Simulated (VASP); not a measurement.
Calculation: r2SCAN meta-GGA, VASP's PBE PAW potentials (set 64) (plane waves; VASP).

A VASP calculation is set up with these files.

INCAR:
```
LREAL=.FALSE.   # projection in real space or not
LWAVE=.FALSE.
SYSTEM=W2C
ISIF=4
METAGGA=R2SCAN
LASPH=.TRUE.
LCHARG=.FALSE.
NSW=60
LMIXTAU=.TRUE.
NELM=100   # most electronic steps
LMAXMIX=6   # l cut-off of mixed one-centre charges
IBRION=2
ENCUT=520
EDIFFG=-0.02   # ionic stop
EDIFF=1E-6
SIGMA=0.1
ISMEAR=1   # Methfessel-Paxton
PREC=Accurate
ALGO=Normal
```

### KPOINTS
```
Automatic mesh
0
Gamma
11 11 1
0 0 0
```

File POSCAR:
```
W2C
1
    2.9215520425     0.0000000000     0.0000000000
   -1.4607760213     2.5301383327    -0.0000000000
   -0.0000000000     0.0000000000    21.2227695805
C W
1 2
Direct
  0.0000000000   0.0000000000   0.5000000000
  0.3333330000   0.6666670000   0.5584561854
  0.6666670000   0.3333330000   0.4415438146
```

POTCAR, in this order: C W_sv (PBE.64 set). Program: vasp_std.

The run wrote:

File OUTCAR:
```
 ion  position               nearest neighbor table
   1  0.000  0.000  0.500-   2 2.09   3 2.09   3 2.09   2 2.09   3 2.09   2 2.09
   2  0.333  0.667  0.558-   1 2.09   1 2.09   1 2.09   3 3.00   3 3.00   3 3.00
   3  0.667  0.333  0.442-   1 2.09   1 2.09   1 2.09   2 3.00   2 3.00   2 3.00
  LATTYP: Found a hexagonal cell.
 ALAT       =     2.9215520425
 C/A-ratio  =     7.2642106907
 Subroutine PRICEL returns:
 Original cell was already a primitive cell.
 Subroutine GETGRP returns: Found 12 space group operations
The static configuration has the point symmetry D_3d.
The dynamic configuration has the point symmetry D_3d.
 Subroutine INISYM returns: Found 12 space group operations
 Subroutine IBZKPT returns following result:
 Found     16 irreducible k-points:

 Following reciprocal coordinates:
            Coordinates               Weight
  0.000000  0.000000  0.000000      1.000000
  0.090909  0.000000  0.000000      6.000000
  0.181818  0.000000  0.000000      6.000000
  0.272727 -0.000000  0.000000      6.000000
  0.363636 -0.000000  0.000000      6.000000
  0.454545 -0.000000  0.000000      6.000000
  0.090909  0.090909  0.000000      6.000000
...
```

OSZICAR:
```
       N       E                     dE             d eps       ncg     rms          rms(c)
DAV:   1     0.203594453926E+03    0.20359E+03   -0.19961E+04   872   0.140E+03
DAV:   2    -0.106057155833E+03   -0.30965E+03   -0.30176E+03   824   0.381E+02
DAV:   3    -0.121189175979E+03   -0.15132E+02   -0.14594E+02   792   0.838E+01
DAV:   4    -0.121774753371E+03   -0.58558E+00   -0.56242E+00   836   0.152E+01
DAV:   5    -0.121792730140E+03   -0.17977E-01   -0.17892E-01   784   0.255E+00    0.399E+01
DAV:   6    -0.114878033669E+03    0.69147E+01   -0.22201E+01   824   0.372E+01    0.122E+01
DAV:   7    -0.111181966398E+03    0.36961E+01   -0.16178E+00   708   0.120E+01    0.260E+00
DAV:   8    -0.112636965650E+03   -0.14550E+01   -0.22608E-01   704   0.501E+00    0.124E+00
DAV:   9    -0.111259146777E+03    0.13778E+01   -0.87652E-02   692   0.328E+00    0.593E-01
DAV:  10    -0.110442725428E+03    0.81642E+00   -0.52465E-02   780   0.222E+00    0.328E-01
DAV:  11    -0.110183732258E+03    0.25899E+00   -0.38422E-02   752   0.167E+00    0.147E-01
DAV:  12    -0.109875661992E+03    0.30807E+00   -0.16750E-02   644   0.146E+00    0.559E-02
DAV:  13    -0.109765357133E+03    0.11030E+00   -0.53057E-03   684   0.844E-01    0.822E-02
DAV:  14    -0.109707139285E+03    0.58218E-01   -0.35775E-03   652   0.766E-01    0.560E-02
DAV:  15    -0.109480073607E+03    0.22707E+00   -0.83629E-02   640   0.328E+00    0.968E-02
DAV:  16    -0.109482093872E+03   -0.20203E-02   -0.17590E-03   848   0.360E-01    0.105E-01
DAV:  17    -0.109484126681E+03   -0.20328E-02   -0.29769E-05   840   0.626E-02    0.107E-01
DAV:  18    -0.109482535576E+03    0.15911E-02   -0.55076E-05   720   0.791E-02    0.111E-01
DAV:  19    -0.109396136744E+03    0.86399E-01   -0.31121E-02   652   0.168E+00    0.227E-01
DAV:  20    -0.109402088973E+03   -0.59522E-02   -0.24843E-03   796   0.366E-01    0.286E-01
DAV:  21    -0.109343022896E+03    0.59066E-01   -0.17199E-02   664   0.914E-01    0.461E-01
DAV:  22    -0.109333899218E+03    0.91237E-02   -0.74384E-03   692   0.354E-01    0.475E-01
DAV:  23    -0.109336289884E+03   -0.23907E-02   -0.15982E-03   660   0.225E-01    0.521E-01
DAV:  24    -0.109328887940E+03    0.74019E-02   -0.23142E-03   640   0.220E-01    0.508E-01
DAV:  25    -0.109331437786E+03   -0.25498E-02   -0.13038E-03   692   0.173E-01    0.521E-01
DAV:  26    -0.109314744089E+03    0.16694E-01   -0.73926E-03   656   0.581E-01    0.351E-01
DAV:  27    -0.109317043889E+03   -0.22998E-02   -0.60534E-04   764   0.167E-01    0.337E-01
DAV:  28    -0.109319440973E+03   -0.23971E-02   -0.10305E-03   848   0.241E-01    0.244E-01
DAV:  29    -0.109312157592E+03    0.72834E-02   -0.18799E-03   736   0.298E-01    0.119E-01
DAV:  30    -0.109311137887E+03    0.10197E-02   -0.52956E-04   796   0.188E-01    0.740E-02
DAV:  31    -0.109316169926E+03   -0.50320E-02   -0.40874E-04   652   0.120E-01    0.520E-02
DAV:  32    -0.109314120956E+03    0.20490E-02   -0.61019E-05   684   0.499E-02    0.509E-02
DAV:  33    -0.109313231762E+03    0.88919E-03   -0.76433E-05   724   0.489E-02    0.461E-02
DAV:  34    -0.109313415107E+03   -0.18334E-03   -0.55717E-05   732   0.380E-02    0.457E-02
DAV:  35    -0.109312434793E+03    0.98031E-03   -0.53409E-05   716   0.523E-02    0.576E-02
DAV:  36    -0.109311568568E+03    0.86623E-03   -0.13572E-04   732   0.667E-02    0.384E-02
DAV:  37    -0.109313171841E+03   -0.16033E-02   -0.35941E-04   716   0.756E-02    0.206E-02
DAV:  38    -0.109313814712E+03   -0.64287E-03   -0.47648E-05   684   0.323E-02    0.187E-02
DAV:  39    -0.109317102016E+03   -0.32873E-02   -0.19378E-04   644   0.635E-02    0.199E-02
DAV:  40    -0.109324426833E+03   -0.73248E-02   -0.93594E-04   640   0.149E-01    0.241E-02
DAV:  41    -0.109322637590E+03    0.17892E-02   -0.10325E-04   640   0.489E-02    0.183E-02
DAV:  42    -0.109327888198E+03   -0.52506E-02   -0.64445E-04   644   0.130E-01    0.227E-02
DAV:  43    -0.109326704450E+03    0.11837E-02   -0.67152E-05   684   0.408E-02    0.165E-02
DAV:  44    -0.109330969201E+03   -0.42648E-02   -0.10448E-03   648   0.143E-01    0.230E-02
DAV:  45    -0.109331550785E+03   -0.58158E-03   -0.18219E-04   684   0.554E-02    0.238E-02
DAV:  46    -0.109331519477E+03    0.31307E-04   -0.69735E-06   600   0.128E-02    0.241E-02
DAV:  47    -0.109331496407E+03    0.23071E-04   -0.51637E-05   540   0.416E-02    0.231E-02
DAV:  48    -0.109331455462E+03    0.40945E-04   -0.52999E-05   524   0.399E-02    0.216E-02
DAV:  49    -0.109331316763E+03    0.13870E-03   -0.14800E-04   708   0.447E-02    0.854E-03
DAV:  50    -0.109331399437E+03   -0.82674E-04   -0.11586E-05   532   0.159E-02    0.927E-03
DAV:  51    -0.109331045675E+03    0.35376E-03   -0.54442E-05   520   0.299E-02    0.865E-03
DAV:  52    -0.109331374001E+03   -0.32833E-03   -0.38401E-05   516   0.245E-02    0.953E-03
DAV:  53    -0.109331275123E+03    0.98879E-04   -0.11129E-05   556   0.138E-02    0.581E-03
DAV:  54    -0.109331283153E+03   -0.80308E-05   -0.70904E-07   488   0.534E-03    0.545E-03
DAV:  55    -0.109331408886E+03   -0.12573E-03   -0.11262E-05   528   0.156E-02    0.367E-03
DAV:  56    -0.109331476413E+03   -0.67527E-04   -0.51075E-05   548   0.343E-02    0.270E-03
DAV:  57    -0.109331519039E+03   -0.42626E-04   -0.10730E-05   516   0.238E-02    0.248E-03
DAV:  58    -0.109331513126E+03    0.59129E-05   -0.37723E-06   532   0.115E-02    0.175E-03
DAV:  59    -0.109331514575E+03   -0.14490E-05   -0.51585E-06   532   0.138E-02    0.159E-03
DAV:  60    -0.109331514062E+03    0.51325E-06   -0.44652E-06   524   0.129E-02
   1 F= -.10933151E+03 E0= -.10933192E+03  d E =-.109332E+03
       N       E                     dE             d eps       ncg     rms          rms(c)
DAV:   1    -0.109334474541E+03   -0.29600E-02   -0.82472E-02   640   0.293E+00    0.242E-01
DAV:   2    -0.109332164570E+03    0.23100E-02   -0.51573E-03   672   0.618E-01    0.131E-01
DAV:   3    -0.109331005578E+03    0.11590E-02   -0.22664E-03   708   0.380E-01    0.275E-02
DAV:   4    -0.109331565360E+03   -0.55978E-03   -0.72206E-04   660   0.187E-01    0.124E-02
DAV:   5    -0.109331619052E+03   -0.53692E-04   -0.15032E-04   644   0.857E-02    0.102E-02
DAV:   6    -0.109331779431E+03   -0.16038E-03   -0.84741E-05   644   0.604E-02    0.325E-03
DAV:   7    -0.109331675183E+03    0.10425E-03   -0.80942E-05   648   0.490E-02    0.278E-03
DAV:   8    -0.109331772297E+03   -0.97114E-04   -0.79429E-05   544   0.533E-02    0.214E-03
DAV:   9    -0.109331824082E+03   -0.51784E-04   -0.28321E-05   512   0.425E-02    0.989E-04
DAV:  10    -0.109331826569E+03   -0.24874E-05   -0.86150E-06   528   0.214E-02    0.722E-04
DAV:  11    -0.109331837268E+03   -0.10699E-04   -0.61596E-06   512   0.178E-02    0.515E-04
DAV:  12    -0.109331855212E+03   -0.17944E-04   -0.59139E-06   512   0.178E-02    0.407E-04
DAV:  13    -0.109331856943E+03   -0.17302E-05   -0.75426E-07   464   0.680E-03    0.135E-04
DAV:  14    -0.109331859366E+03   -0.24234E-05   -0.87093E-07   480   0.657E-03    0.759E-05
DAV:  15    -0.109331860600E+03   -0.12342E-05   -0.31470E-07   408   0.467E-03    0.423E-05
DAV:  16    -0.109331859670E+03    0.93018E-06   -0.24506E-07   392   0.366E-03
   2 F= -.10933186E+03 E0= -.10933247E+03  d E =-.345608E-03
```

### OUTCAR
```
------------------------ aborting loop because EDIFF is reached ----------------------------------------
  FORCE on cell =-STRESS in cart. coord.  units (eV):
  Direction    XX          YY          ZZ          XY          YZ          ZX
  --------------------------------------------------------------------------------------
  Total        0.0664516      0.0664516     -0.0106479     -0.0000000     -0.0000000      0.0000000
  in kB        0.6786664      0.6786664     -0.1087463     -0.0000000     -0.0000000      0.0000000
  external PRESSURE =       0.4161955 kB  Pullay stress =       0.0000000 kB
  volume of cell :      156.88
      direct lattice vectors                 reciprocal lattice vectors
     2.924909378 -0.000000000 -0.000000000     0.341890934  0.197390819  0.000000000
    -1.462454689  2.533045870  0.000000000     0.000000000  0.394781639  0.000000000
    -0.000000000  0.000000000 21.174076751     0.000000000  0.000000000  0.047227561
 POSITION                                       TOTAL-FORCE (eV/Angst)
 -----------------------------------------------------------------------------------
      2.92491     -0.00000     10.58704         0.000000      0.000000      0.000000
     -0.00000      1.68870     11.82423         0.000000     -0.000000      0.006371
      1.46246      0.84435      9.34985        -0.000000      0.000000     -0.006371
 -----------------------------------------------------------------------------------
    total drift:                                0.000000     -0.000000      0.000000
  FREE ENERGIE OF THE ION-ELECTRON SYSTEM (eV)
  ---------------------------------------------------
  free  energy   TOTEN  =      -109.3318596700 eV

  energy  without entropy=     -109.3337004531  energy(sigma->0) =     -109.33247326

 reached required accuracy - stopping structural energy minimisation
```
(Selected blocks of OUTCAR.)

File CONTCAR:
```
W2C
   1.00000000000000
     2.9249093775022583   -0.0000000000001398   -0.0000000000000000
    -1.4624546888013077    2.5330458703731433    0.0000000000000000
    -0.0000000000000000    0.0000000000000000   21.1740767509781271
  C               W
     1     2
Direct
     1.0000000000000000    0.0000000000000000    0.5000000000000000
     0.3333330000000032    0.6666669999999968    0.5584294877507878
     0.6666669999999968    0.3333330000000032    0.4415705122492122
```

The cell holds a wide vacuum, so values per volume refer to the whole cell.

The cell is a sheet with vacuum, built from a generated structure.
